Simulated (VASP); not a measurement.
Calculation: LDA (Ceperley-Alder, Perdew-Zunger), VASP's LDA PAW potentials (set 64) (plane waves; VASP 6.6.1).

Gaps are without spin-orbit coupling.

```json
{
 "volume_per_atom": "42.84 Å³/atom",
 "band gap (over mesh and band path)": "3.78 eV",
 "smallest direct gap (over mesh and band path)": "3.84 eV",
 "hill_bulk_modulus": "16.9 GPa",
 "hill_shear_modulus": "10.2 GPa"
}
```

Task: Which relaxed crystal gives these values?
A) CaF2, Fm-3m (225)
B) SrF2, Fm-3m (225)
C) CsBr, Pm-3m (221)
D) CsI, Pm-3m (221)

Result: D, CsI, Pm-3m (221)
